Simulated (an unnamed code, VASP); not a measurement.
# Cross-check of SnS2 between VASP and the unnamed code

Wanted: the spread between two codes on one cell, functional and k mesh. The cell is taken from a series of runs on this material, whose earlier steps may have relaxed, scaled, displaced or heated it; both programs get it as it stands.

Method: plane waves, with VASP 6.6.1 beside it; zone-centre phonons at PBE, in the unnamed code.

## (1) The starting structure

The cell holds 3 atoms: 1 Sn and 2 S. Its edges and angles: a = 3.615 Å, b = 3.588 Å, c = 30.000 Å, α = 90.0°, β = 90.0°, γ = 120.2°. Vacuum lies along c.

## (2) the unnamed code: zone-centre phonons, PBE

The unnamed code runs on its PAW soft_1 files.

Second derivatives magnify differences that forces hide, and they need a tight electronic threshold.

Contents of input.yaml:

```yaml
crystal:
  lattice:
    - [3.6146835412, 0.0, 0.0]
    - [-1.8073417706, 3.0991036956, 0.0]
    - [0.0, 0.0, 30.0]
  atoms:
    - { symbol: Sn, position: [0.333016909, 0.666033818, 0.3333333333] }
    - { symbol: S, position: [0.6668248788, 0.3336497577, 0.3872517153] }
    - { symbol: S, position: [0.6668248788, 0.3336497577, 0.2794149514] }
  periodic: [true, true, false]
kpoints:
  mp_grid: { grid: [9, 9, 1] }
hamiltonian:
  xc: pbe
  pseudopotentials: { kind: paw, paw: { folder: soft_1 } }
scf:
  occupations: { method: fixed }
output:
  eigenvalues: true
phonons:
  method: dfpt
```

Launch:

```
$ dft run input.yaml --threads 4 --pin off --max-ram 16384MiB --backend cpu --events-out ev --progress --plain --runs-dir out
```

Numbers of over 12 decimals in the logs are rounded to 6 here.

The program printed:

```text
zone centre: on kpoints.mp_grid the ground state, and the responses unless they are solved on pairs of k-points, stand on 25 of the mesh's 81 k-points, reduced under 2 symmetry operations, with k and −k counted as one. Each operation leaves every solved displacement unchanged or reverses it
Engine: dft, aarch64-unknown-linux-gnu
Pseudopotentials: kind: paw
Pseudopotential: Sn, paw, valence charge 14, recommended cutoff 420 eV (normal), soft_1/Sn.paw
Pseudopotential: S, paw, valence charge 6, recommended cutoff 420 eV (normal), soft_1/S.paw
Functional definition: PBE
  parameter kappa = 0.804
  parameter beta = 0.066725
  exchange = pbe_x(kappa = kappa, mu = beta*pi^2/3)
  correlation = pbe_c(beta = beta)
Crystal: 3 atoms, lattice volume = 336.068 Å³
Basis set: ecut = 420 eV, 6497 PW (Γ), exchange–correlation on 60×60×432 points (8 copies of the dense FFT grid, shifted against one another)
Bands: 17, of which v1, the nominal top of the filled ones, is band 13 counted from 1 (12 counted from 0)
Symmetry: 4 space group operations
k-points: 25 of 81 (irreducible under 2 space group operations, time reversal used)
Non-local potential: Sn, projectors of the file, l = 0: 2, l = 1: 2, l = 2: 2, l = 3: 1
Non-local potential: S, projectors of the file, l = 0: 2, l = 1: 2, l = 2: 1
PAW form: soft (Blöchl's): semilocal exchange-correlation on the pseudo side does not see the compensation charge
PAW one-centre angular grid: Sn, 590 points (default); XC on 64 Gauss nodes
PAW one-centre angular grid: S, 110 points (default); XC on 64 Gauss nodes
Initial density: superposition of atomic densities (neutral atoms: chi_scale 0, normalization atom)
Initial wavefunctions: pseudopotential atomic-orbital guess
Functional: x = pbe(κ = 0.804, μ = 0.219515), c = pbe(β = 0.066725)
SCF iter   1: F=—  HF=-7829.341996 eV  |F-HF|=—  |Δ(HF+E_count)|=         —  Δρ=1.87e-2  dr2=2.23e0  ethr=3.10e-3  ⟨swp⟩=8.5  Hψ=2741  notcnv=0  defer=48
preconditioner: auto → none  [insulator: Δε(μ)=1.330 eV  Ē_g=15.169 eV  n_scr=16 (ndim 8)  ℏωp=10.3 eV  f_vac=0.758  ε∞_Penn≈1.5]
SCF iter   2: F=—  HF=-7828.888337 eV  |F-HF|=—  |Δ(HF+E_count)|=   4.54e-1  Δρ=9.97e-3  dr2=8.24e-1  ethr=3.10e-3  ⟨swp⟩=5.0  Hψ=1481  notcnv=0  defer=49
SCF iter   3: F=—  HF=-7828.706190 eV  |F-HF|=—  |Δ(HF+E_count)|=   1.82e-1  Δρ=4.78e-3  dr2=8.38e-2  ethr=3.10e-3  ⟨swp⟩=4.1  Hψ=917  notcnv=0  defer=50
SCF iter   4: F=—  HF=-7828.697446 eV  |F-HF|=—  |Δ(HF+E_count)|=   8.74e-3  Δρ=1.90e-3  dr2=8.04e-3  ethr=3.22e-4  ⟨swp⟩=3.8  Hψ=962  notcnv=0  defer=50
SCF iter   5: F=—  HF=-7828.697430 eV  |F-HF|=—  |Δ(HF+E_count)|=   1.65e-5  Δρ=3.27e-4  dr2=2.44e-4  ethr=3.09e-5  ⟨swp⟩=3.7  Hψ=795  notcnv=0  defer=50
SCF iter   6: F=—  HF=-7828.697510 eV  |F-HF|=—  |Δ(HF+E_count)|=   8.05e-5  Δρ=6.29e-5  dr2=7.65e-6  ethr=9.37e-7  ⟨swp⟩=2.8  Hψ=911  notcnv=0  defer=50
SCF iter   7: F=—  HF=-7828.697517 eV  |F-HF|=—  |Δ(HF+E_count)|=   6.81e-6  Δρ=1.16e-5  dr2=6.28e-7  ethr=2.94e-8  ⟨swp⟩=3.3  Hψ=984  notcnv=0  defer=50
SCF iter   8: F=—  HF=-7828.697564 eV  |F-HF|=—  |Δ(HF+E_count)|=   4.69e-5  Δρ=2.21e-6  dr2=1.44e-8  ethr=2.41e-9  ⟨swp⟩=3.2  Hψ=948  notcnv=0  defer=50
SCF iter   9: F=—  HF=-7828.697564 eV  |F-HF|=—  |Δ(HF+E_count)|=   2.81e-9  Δρ=5.55e-7  dr2=7.62e-10  ethr=5.54e-11  ⟨swp⟩=4.1  Hψ=1111  notcnv=0  defer=50
SCF iter  10: F=-7828.697564 eV  HF=-7828.697564 eV  |F-HF|=1.64e-11  |Δ(HF+E_count)|=  4.73e-11  Δρ=8.79e-8  dr2=2.00e-11  ethr=1.00e-12  ⟨swp⟩=22.4  Hψ=5669  notcnv=0
SCF 1 converged in 10 iterations: F = -7828.697564 eV  dr2 = 2.00e-11
  greatest PAW one-centre occupation: 0.993 electrons in one spin orbital (limit 2), on the Sn atom at site 0 (counted from 0), in its partial waves of l = 2
DFPT response loops at Γ: preconditioner auto → none (the input reference at scf.mixing.eps_inf says where Resta's filter doesn't serve); β = 0.50; Broyden in place of MSR1
SCF converged after 10 iterations
Free energy (F): -7828.697564 eV
Harris-Foulkes:  -7828.697564 eV  (|F-HF|=1.64e-11)
Internal energy: -7828.697564 eV  (E = F + TS)
E sigma→0 (E₀):  -7828.697564 eV
Fermi energy:    -6.361804 eV
--- Per-component energies (eV) ---
  E_band       = -461.441954
  E_kinetic    = 377.660922
  E_local      = -34613.714412  (includes V_loc(G=0)·N_el)
  E_nonlocal   = 214.262429
  E_hartree    = 17074.677532
  E_xc         = -301.511120
  E_vxc        = -242.939283  (∫ρ·V_xc dr)
  E_paw        = -5588.752070  (= ΣΔE_a)
  E_vpaw       = -346.067050  (= ΣTr[D̂ρ^β])
  E_aug_tail   = 0.000296  (compensation charges beyond the density's cutoff)
  E_ewald      = 15008.678859
  E_smearing   = -0.000000  (= −TS)
  E_closure    = 0.000000  (closes the sum)
  Σ components = -7828.697564   (vs F -7828.697564, Δ=0.00e0)
--- Band table (eV; the first three rows and the last of 25) ---
  k-point 0: bands = [... 9 lower, -7.1757, -7.1157, -6.4113, -6.3618, -5.2510, -1.7607 (-1.7607°), -1.3565, -1.2507]
  k-point 1: bands = [... 9 lower, -7.8537, -7.4080, -6.9442, -6.4990, -4.6669, -1.8489, -1.1977, -1.1027]
  k-point 2: bands = [... 9 lower, -8.4610, -7.9101, -7.3151, -6.7064, -4.5070, -2.6190, -0.7223, -0.6758]
  k-point 24: bands = [... 9 lower, -9.6798, -9.6763, -7.7290, -6.8402, -4.5895, -2.7891, -0.7484, -0.0412]
  ° read free of the cell's end (the report's vacuum.weakly_bound_levels)
--- Phonons (Γ-DFPT): 6 representative perturbations + reference, on 25 of 81 k-points (Σ response iterations 26) ---
  k mesh reduced under 2 symmetry operations, with k and −k counted as one. Each operation leaves every solved displacement unchanged or reverses it
  ASR residual: 9.201e-5 → 0.000e0 eV/Å²; symmetrization residual: 5.086e-6 eV/Å²
  ASR residual per site (eV/Å²): 6.31e-5 9.20e-5 9.20e-5
  Γ frequencies (cm⁻¹): -118.00 -113.41 0.00 0.00 0.00 185.98 188.52 338.93 351.29
  non-analytic LO–TO correction: not included (Born effective charges unavailable; polar crystals: no LO–TO splitting at Γ)
```

The job ended after 35 s (4 threads of Arm Neoverse V1, shared host; peak memory 1.1 GiB).

## (3) VASP: zone-centre phonons, PBE

The same cell, functional and mesh now go to VASP, with its own data sets and cutoff.

Lines of VASP's logs that name or quote its potential files are left out.

Contents of INCAR:

```
SYSTEM = SnS2
PREC = Accurate
ENCUT = 500
EDIFF = 1E-08
NELM = 120
ISMEAR = 0
SIGMA = 0.01
LREAL = .FALSE.
ALGO = Normal
GGA = PE
NBANDS = 19
LORBIT = 11
LWAVE = .FALSE.
LCHARG = .FALSE.
ISIF = 2
IBRION = 8
LASPH = .TRUE.
GGA_COMPAT = .FALSE.
EFERMI = MIDGAP
NELMDL = -8
KPAR = 2
```

Contents of POSCAR:

```
SnS2
1.0
    3.6146835412      0.0000000000      0.0000000000
   -1.8073417706      3.0991036956      0.0000000000
    0.0000000000      0.0000000000     30.0000000000
Sn S
1 2
Direct
    0.3330169090      0.6660338180      0.3333333333
    0.6668248789      0.3336497577      0.3872517152
    0.6668248789      0.3336497577      0.2794149513
```

Contents of KPOINTS:

```
Automatic mesh
0
Gamma
9 9 1
0 0 0
```

PAW data sets: Sn_d and S (PBE family, release 64).

Launch:

```
$ mpirun -np 2 vasp_std
```

The program printed:

```text
[banner, memory and clock lines left out]
running    2 mpi-ranks, on    1 nodes
 distrk:  each k-point on    1 cores,    2 groups
 distr:  one band on    1 cores,    1 groups

 POSCAR found type information on POSCAR SnS
 POSCAR found :  2 types and       3 ions
 LDA part: xc-table for (Slater+PW92), standard interpolation
 POSCAR, INCAR and KPOINTS ok, starting setup
 FFT: planning ... GRIDC
 FFT: planning ... GRID_SOFT
 FFT: planning ... GRID
 WAVECAR not read
 entering main loop
       N       E                     dE             d eps       ncg     rms          rms(c)
DAV:   1     0.181684456553E+03    0.18168E+03   -0.10663E+04  1142   0.102E+03
DAV:   2     0.109070026554E+02   -0.17078E+03   -0.16601E+03  1243   0.222E+02
DAV:   3    -0.122112253794E+02   -0.23118E+02   -0.23036E+02  1178   0.935E+01
DAV:   4    -0.129784646647E+02   -0.76724E+00   -0.76627E+00  1392   0.201E+01
DAV:   5    -0.129916690555E+02   -0.13204E-01   -0.13202E-01  1440   0.265E+00
DAV:   6    -0.129919153765E+02   -0.24632E-03   -0.24632E-03  1395   0.296E-01
DAV:   7    -0.129919210173E+02   -0.56409E-05   -0.56409E-05  1481   0.422E-02
DAV:   8    -0.129919211296E+02   -0.11227E-06   -0.11217E-06  1403   0.564E-03    0.805E+00
DAV:   9    -0.123858802542E+02    0.60604E+00   -0.14662E+00  1459   0.120E+01    0.594E+00
DAV:  10    -0.123614712394E+02    0.24409E-01   -0.46436E-01  1152   0.409E+00    0.925E-01
DAV:  11    -0.123523133050E+02    0.91579E-02   -0.66314E-02  1321   0.230E+00    0.668E-01
DAV:  12    -0.123525659975E+02   -0.25269E-03   -0.44657E-03  1074   0.442E-01    0.170E-01
DAV:  13    -0.123526081524E+02   -0.42155E-04   -0.64392E-04  1447   0.218E-01    0.110E-01
DAV:  14    -0.123526915851E+02   -0.83433E-04   -0.14874E-04  1129   0.738E-02    0.337E-02
[...]
DAV:  21    -0.123527629440E+02   -0.43161E-05   -0.94210E-08  1004   0.902E-04    0.148E-03
DAV:  22    -0.123527635683E+02   -0.62429E-06   -0.17405E-08  1086   0.660E-04    0.163E-04
DAV:  23    -0.123527639302E+02   -0.36190E-06   -0.35964E-09   984   0.321E-04    0.280E-04
DAV:  24    -0.123527640982E+02   -0.16803E-06   -0.13552E-09   997   0.145E-04    0.150E-04
DAV:  25    -0.123527643093E+02   -0.21110E-06   -0.30755E-09   846   0.157E-04    0.488E-05
DAV:  26    -0.123527643836E+02   -0.74286E-07   -0.60964E-10  1004   0.829E-05    0.100E-04
DAV:  27    -0.123527644182E+02   -0.34652E-07    0.23487E-13   869   0.655E-05    0.244E-05
DAV:  28    -0.123527644200E+02   -0.17790E-08    0.28004E-10   824   0.277E-05
   1 F= -.12352764E+02 E0= -.12352764E+02  d E =0.000000E+00
 Linear response reoptimize wavefunctions to high precision
DAV:   1    -0.123527644206E+02   -0.53114E-09    0.27427E-10   863   0.215E-05
DAV:   2    -0.123527644205E+02    0.34561E-10    0.27666E-10   692   0.842E-06
 Linear response DOF=           6
 Linear response progress:
  Degree of freedom:   1/  6
       N       E                     dE             d eps       ncg     rms          rms(c)
RMM:   1    -0.206075943514E+00   -0.20608E+00    0.97936E-01  1829   0.146E+01
RMM:   2    -0.211235021120E+00   -0.51591E-02   -0.16366E-02  2757   0.101E+00    0.909E-02
RMM:   3    -0.211079391814E+00    0.15563E-03   -0.14695E-03  2937   0.262E-01    0.504E-02
RMM:   4    -0.210721504059E+00    0.35789E-03   -0.14156E-04  3039   0.929E-02    0.215E-02
RMM:   5    -0.210576499837E+00    0.14500E-03   -0.26331E-05  3039   0.370E-02    0.555E-03
RMM:   6    -0.210577925665E+00   -0.14258E-05   -0.35838E-06  3327   0.147E-02    0.221E-03
RMM:   7    -0.210585780510E+00   -0.78548E-05   -0.42235E-07  3301   0.582E-03    0.388E-04
RMM:   8    -0.210589094668E+00   -0.33142E-05   -0.20625E-07  3476   0.254E-03    0.779E-05
RMM:   9    -0.210589581110E+00   -0.48644E-06   -0.55411E-08  3350   0.105E-03    0.549E-05
RMM:  10    -0.210589617452E+00   -0.36342E-07   -0.24670E-08  3519   0.495E-04    0.139E-05
RMM:  11    -0.210589602881E+00    0.14571E-07    0.66660E-09  3450   0.219E-04    0.834E-06
RMM:  12    -0.210589597926E+00    0.49549E-08   -0.16078E-08  3482   0.105E-04    0.422E-06
 first order change of Fermi-energy   0.10318E-03
 force on displaced ion       1 direction 1 :  -5.242  -0.002   0.000
 Linear response progress:
  Degree of freedom:   2/  6
       N       E                     dE             d eps       ncg     rms          rms(c)
RMM:   1    -0.205877303865E+00   -0.20588E+00    0.98722E-01  1113   0.146E+01
RMM:   2    -0.211044299783E+00   -0.51670E-02   -0.16372E-02  1682   0.102E+00    0.909E-02
RMM:   3    -0.210904851211E+00    0.13945E-03   -0.14387E-03  1792   0.258E-01    0.502E-02
RMM:   4    -0.210546424275E+00    0.35843E-03   -0.13824E-04  1839   0.902E-02    0.214E-02
RMM:   5    -0.210401767385E+00    0.14466E-03   -0.25684E-05  1851   0.365E-02    0.542E-03
RMM:   6    -0.210404513954E+00   -0.27466E-05   -0.33036E-06  2039   0.142E-02    0.236E-03
RMM:   7    -0.210413068552E+00   -0.85546E-05   -0.65052E-07  1989   0.588E-03    0.351E-04
RMM:   8    -0.210415076197E+00   -0.20076E-05   -0.51356E-08  2065   0.240E-03    0.138E-04
RMM:   9    -0.210416176872E+00   -0.11007E-05   -0.18926E-08  2032   0.103E-03    0.802E-05
RMM:  10    -0.210416233927E+00   -0.57055E-07    0.81897E-09  2103   0.471E-04    0.178E-05
RMM:  11    -0.210416147080E+00    0.86847E-07   -0.95616E-10  2125   0.217E-04    0.168E-05
[...]
RMM:   2    -0.244034440768E+00   -0.34940E-02   -0.17911E-02  1724   0.105E+00    0.206E-01
RMM:   3    -0.242766787521E+00    0.12677E-02   -0.24436E-03  1896   0.327E-01    0.109E-01
RMM:   4    -0.241925383834E+00    0.84140E-03   -0.42043E-04  1886   0.147E-01    0.638E-02
RMM:   5    -0.241346796911E+00    0.57859E-03   -0.13775E-04  1895   0.895E-02    0.236E-02
RMM:   6    -0.241298201650E+00    0.48595E-04   -0.15503E-05  2052   0.314E-02    0.129E-02
RMM:   7    -0.241390441631E+00   -0.92240E-04   -0.48209E-06  1879   0.158E-02    0.374E-03
RMM:   8    -0.241400739776E+00   -0.10298E-04    0.55926E-07  1948   0.526E-03    0.114E-03
RMM:   9    -0.241407685027E+00   -0.69453E-05   -0.18353E-06  1968   0.213E-03    0.470E-04
RMM:  10    -0.241409883676E+00   -0.21986E-05   -0.11119E-07  1896   0.960E-04    0.342E-04
RMM:  11    -0.241410307713E+00   -0.42404E-06   -0.73876E-07  1935   0.579E-04    0.110E-04
RMM:  12    -0.241410075787E+00    0.23193E-06   -0.10736E-06  1900   0.446E-04    0.203E-04
RMM:  13    -0.241409183993E+00    0.89179E-06   -0.80161E-07  1906   0.189E-04    0.808E-05
RMM:  14    -0.241409014695E+00    0.16930E-06   -0.34156E-07  1893   0.198E-04    0.628E-05
RMM:  15    -0.241409435369E+00   -0.42067E-06   -0.30691E-07  1921   0.848E-05    0.954E-05
RMM:  16    -0.241409324392E+00    0.11098E-06   -0.29208E-07  2004   0.335E-05    0.195E-05
RMM:  17    -0.241409296239E+00    0.28153E-07   -0.91325E-09  1842   0.305E-05    0.783E-06
RMM:  18    -0.241409292822E+00    0.34162E-08   -0.44646E-08  1752   0.230E-05    0.281E-06
 first order change of Fermi-energy  -0.89539E-03
 force on displaced ion       1 direction 3 :   0.000  -0.001 -17.560
 Linear response progress:
  Degree of freedom:   4/  6
       N       E                     dE             d eps       ncg     rms          rms(c)
RMM:   1    -0.100760411680E+00   -0.10076E+00    0.65323E-03  3575   0.179E+00
RMM:   2    -0.100018527541E+00    0.74188E-03   -0.39515E-03  2743   0.403E-01    0.124E-01
RMM:   3    -0.100457148161E+00   -0.43862E-03   -0.36522E-04  3012   0.124E-01    0.585E-02
RMM:   4    -0.100895490202E+00   -0.43834E-03   -0.93423E-05  3028   0.566E-02    0.140E-02
RMM:   5    -0.100967781966E+00   -0.72292E-04   -0.84787E-06  3205   0.183E-02    0.655E-03
RMM:   6    -0.100951729205E+00    0.16053E-04   -0.98439E-07  3157   0.565E-03    0.312E-03
RMM:   7    -0.100967891793E+00   -0.16163E-04   -0.13366E-07  3130   0.255E-03    0.501E-04
RMM:   8    -0.100966390077E+00    0.15017E-05    0.74793E-07  3378   0.736E-04    0.160E-04
RMM:   9    -0.100965644139E+00    0.74594E-06    0.17736E-07  3187   0.253E-04    0.372E-05
RMM:  10    -0.100966054667E+00   -0.41053E-06   -0.88546E-08  3433   0.949E-05    0.197E-05
RMM:  11    -0.100966125499E+00   -0.70832E-07    0.40072E-07  3449   0.347E-05    0.121E-05
RMM:  12    -0.100966126889E+00   -0.13904E-08    0.77131E-08  3411   0.128E-05    0.342E-06
 first order change of Fermi-energy  -0.23345E-03
 force on displaced ion       2 direction 1 :  -0.465  -0.003   0.002
 Linear response progress:
  Degree of freedom:   5/  6
       N       E                     dE             d eps       ncg     rms          rms(c)
RMM:   1    -0.100721533988E+00   -0.10072E+00    0.46847E-03  2166   0.179E+00
RMM:   2    -0.998260270899E-01    0.89551E-03   -0.40509E-03  1683   0.406E-01    0.123E-01
RMM:   3    -0.100264206612E+00   -0.43818E-03   -0.34812E-04  1830   0.122E-01    0.584E-02
RMM:   4    -0.100706796526E+00   -0.44259E-03   -0.92360E-05  1854   0.559E-02    0.137E-02
RMM:   5    -0.100775253855E+00   -0.68457E-04   -0.81010E-06  1961   0.176E-02    0.632E-03
RMM:   6    -0.100760600697E+00    0.14653E-04   -0.80112E-07  1933   0.523E-03    0.296E-03
RMM:   7    -0.100775761102E+00   -0.15160E-04   -0.17075E-07  1905   0.236E-03    0.540E-04
RMM:   8    -0.100775728428E+00    0.32675E-07   -0.37421E-08  2029   0.680E-04    0.191E-04
RMM:   9    -0.100775031456E+00    0.69697E-06   -0.18945E-07  1973   0.205E-04    0.540E-05
RMM:  10    -0.100775252552E+00   -0.22110E-06   -0.14801E-07  1992   0.105E-04    0.162E-05
RMM:  11    -0.100775347702E+00   -0.95151E-07   -0.11212E-08  2123   0.379E-05    0.117E-05
RMM:  12    -0.100775339184E+00    0.85188E-08    0.16498E-07  2057   0.160E-05    0.315E-06
RMM:  13    -0.100775351291E+00   -0.12108E-07   -0.32696E-08  2059   0.548E-06    0.112E-06
RMM:  14    -0.100775357578E+00   -0.62868E-08   -0.31486E-09  1719   0.346E-06    0.404E-07
 first order change of Fermi-energy   0.85202E-01
 force on displaced ion       2 direction 2 :   0.000  -0.560  -0.062
 Linear response progress:
  Degree of freedom:   6/  6
       N       E                     dE             d eps       ncg     rms          rms(c)
RMM:   1    -0.145318732071E+00   -0.14532E+00    0.35840E-03  2138   0.192E+00
RMM:   2    -0.142246111185E+00    0.30726E-02   -0.51616E-03  1820   0.400E-01    0.188E-01
RMM:   3    -0.142023242972E+00    0.22287E-03   -0.53877E-04  1899   0.131E-01    0.834E-02
RMM:   4    -0.141984628759E+00    0.38614E-04   -0.13311E-04  1919   0.619E-02    0.436E-02
RMM:   5    -0.142006780054E+00   -0.22151E-04   -0.27268E-05  1936   0.289E-02    0.139E-02
RMM:   6    -0.142013047171E+00   -0.62671E-05   -0.28197E-06  1962   0.101E-02    0.484E-03
RMM:   7    -0.142011551889E+00    0.14953E-05   -0.73822E-07  1831   0.468E-03    0.106E-03
RMM:   8    -0.142015033028E+00   -0.34811E-05   -0.14390E-07  1922   0.175E-03    0.761E-04
RMM:   9    -0.142017350283E+00   -0.23173E-05   -0.20975E-07  1882   0.842E-04    0.242E-04
RMM:  10    -0.142018942119E+00   -0.15918E-05   -0.50925E-07  1816   0.639E-04    0.212E-04
RMM:  11    -0.142020177065E+00   -0.12349E-05    0.30607E-07  1948   0.473E-04    0.104E-04
RMM:  12    -0.142021510158E+00   -0.13331E-05   -0.10985E-06  1979   0.338E-04    0.513E-05
RMM:  13    -0.142021940873E+00   -0.43072E-06   -0.56970E-08  1989   0.200E-04    0.419E-05
RMM:  14    -0.142021968468E+00   -0.27595E-07    0.24952E-07  2053   0.105E-04    0.201E-05
RMM:  15    -0.142021998964E+00   -0.30496E-07   -0.25694E-07  1946   0.724E-05    0.106E-05
RMM:  16    -0.142022050037E+00   -0.51073E-07    0.16833E-07  1925   0.489E-05    0.401E-06
RMM:  17    -0.142022064318E+00   -0.14280E-07    0.47038E-08  1916   0.293E-05    0.295E-06
RMM:  18    -0.142022064998E+00   -0.68083E-09   -0.78742E-08  1838   0.290E-05    0.257E-06
 first order change of Fermi-energy   0.17731E+00
 force on displaced ion       2 direction 3 :   0.000  -0.075 -11.664
 Linear response finished
```

(Part 1 of 2 ends here.)

[Lines on the potential files, build, host, timing and source positions are cut from VASP's logs without a mark.]

[Logs are printed without paths, hosts, clocks, repeated set-up lines and the standing remarks that a program may print on its own settings, such as how far it seeks lower states.]

[Hosts, paths, dates, database ids (printed as entryN), source tags and the programs' standing remarks are cut or masked in the printed files.]
